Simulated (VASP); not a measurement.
TlF (zincblende): one r²SCAN single-point calculation in two programs

```yaml
crystal:
  lattice:
    - [0.00000, 3.01289, 3.01289]
    - [3.01289, 0.00000, 3.01289]
    - [3.01289, 3.01289, 0.00000]
  atoms:
    - { symbol: Tl, position: [0.00000, 0.00000, 0.00000] }
    - { symbol: F, position: [0.25000, 0.25000, 0.25000] }
```

The two codes use different PAW datasets and cutoffs. VASP's cell holds 20 valence electrons and the unnamed code's 20. The unnamed code's stress includes a Pulay correction; VASP's doesn't.

Cutoffs: 520 eV in VASP, 500 eV in the unnamed code. k meshes: 8×8×8 and 8×8×8.

|  | VASP | unnamed code |
| --- | --- | --- |
| gap between bands v and c | 3.31 eV | 3.31 eV |
| least direct gap | 3.31 eV | 3.31 eV |
| pressure | -0.1 GPa | 0.0 GPa |

Band v is the last that the valence electrons fill when counted band by band, and c is the next. Levels in eV from the top of v, the unnamed code:

```csv
point,v−1,v,c,c+1
Γ,-2.35,-2.35,8.14,8.14
X,-2.81,0.00,3.31,7.19
K,-2.71,-0.08,4.02,5.44
L,-2.53,-0.89,3.49,7.95
W,-2.87,-0.01,4.37,5.47
```

VASP:

```csv
point,v−1,v,c,c+1
Γ,-2.34,-2.34,8.14,8.14
X,-2.80,0.00,3.31,7.20
K,-2.70,-0.07,4.02,5.44
L,-2.51,-0.89,3.49,7.95
W,-2.86,0.00,4.37,5.47
```

Run time: the r2SCAN single point behind this (2 atoms in its input) took 81 s on one MPI rank of Intel Xeon Platinum 8488C. The command was `mpirun -np 1 vasp_std`. The host was shared with other jobs, which can slow a run.
